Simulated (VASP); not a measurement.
OSZICAR of a VASP run on CsBr (CsCl type):

File OSZICAR:
```
       N       E                     dE             d eps       ncg     rms          rms(c)
DAV:   1     0.937770027408E+02    0.93777E+02   -0.65133E+03   480   0.111E+03
DAV:   2    -0.236896321836E-01   -0.93801E+02   -0.88049E+02   748   0.180E+02
DAV:   3    -0.653248212107E+01   -0.65088E+01   -0.64919E+01   600   0.547E+01
DAV:   4    -0.659077506361E+01   -0.58293E-01   -0.58280E-01   544   0.620E+00
DAV:   5    -0.659123702297E+01   -0.46196E-03   -0.46189E-03   600   0.539E-01    0.168E+00
DAV:   6    -0.637921586666E+01    0.21202E+00   -0.32154E-01   532   0.293E+00    0.962E-01
DAV:   7    -0.634307441692E+01    0.36141E-01   -0.15237E-01   600   0.204E+00    0.515E-01
DAV:   8    -0.634399698029E+01   -0.92256E-03   -0.94954E-03   544   0.696E-01    0.852E-02
DAV:   9    -0.634424441983E+01   -0.24744E-03   -0.18063E-03   612   0.259E-01    0.653E-02
DAV:  10    -0.634426220415E+01   -0.17784E-04   -0.11451E-04   552   0.832E-02    0.139E-02
DAV:  11    -0.634426711046E+01   -0.49063E-05   -0.39547E-05   580   0.368E-02    0.512E-03
DAV:  12    -0.634426657568E+01    0.53478E-06   -0.74374E-06   572   0.170E-02
   1 F= -.63442666E+01 E0= -.63442666E+01  d E =-.634427E+01
       N       E                     dE             d eps       ncg     rms          rms(c)
DAV:   1    -0.636950357603E+01   -0.25236E-01   -0.43039E-01   488   0.424E+00    0.684E-01
DAV:   2    -0.635105139294E+01    0.18452E-01   -0.26922E-02   500   0.974E-01    0.277E-01
DAV:   3    -0.634683418289E+01    0.42172E-02   -0.13136E-02   488   0.679E-01    0.111E-01
DAV:   4    -0.634674198207E+01    0.92201E-04   -0.40421E-04   508   0.132E-01    0.366E-02
DAV:   5    -0.634674098725E+01    0.99483E-06   -0.38822E-05   572   0.402E-02    0.189E-02
DAV:   6    -0.634674230979E+01   -0.13225E-05   -0.25622E-06   444   0.117E-02    0.387E-03
DAV:   7    -0.634674233352E+01   -0.23729E-07   -0.44986E-07   268   0.403E-03
   2 F= -.63467423E+01 E0= -.63467423E+01  d E =-.247576E-02
       N       E                     dE             d eps       ncg     rms          rms(c)
DAV:   1    -0.636239663936E+01   -0.15654E-01   -0.28241E-01   488   0.344E+00    0.554E-01
DAV:   2    -0.635031751688E+01    0.12079E-01   -0.17538E-02   500   0.788E-01    0.225E-01
DAV:   3    -0.634753898635E+01    0.27785E-02   -0.86537E-03   488   0.552E-01    0.904E-02
DAV:   4    -0.634748177033E+01    0.57216E-04   -0.26296E-04   504   0.106E-01    0.297E-02
DAV:   5    -0.634748140537E+01    0.36496E-06   -0.25860E-05   556   0.328E-02    0.152E-02
DAV:   6    -0.634748241254E+01   -0.10072E-05   -0.16294E-06   348   0.949E-03    0.317E-03
DAV:   7    -0.634748246070E+01   -0.48158E-07   -0.43653E-07   252   0.421E-03
   3 F= -.63474825E+01 E0= -.63474825E+01  d E =-.321589E-02
```

Problem. Which electronic solver shows in the log?

Solution. It is blocked Davidson (ALGO = Normal, or the opening steps of other solvers). The INCAR had ALGO = Normal.

Problem. Can the final energy be trusted as converged?

Solution. The calculation finished and met its thresholds. It stopped with EDIFF = 1E-6, NELM = 100, NSW = 60 and EDIFFG = -0.01 after 3 ionic steps (PBEsol GGA, plane waves, VASP's PBE PAW potentials (set 64)). Energy and stress use the plane-wave basis of the starting cell.

The compound is CsBr in the CsCl type structure. This run relaxes it. Symmetry was kept, so distortions that lower it aren't found.
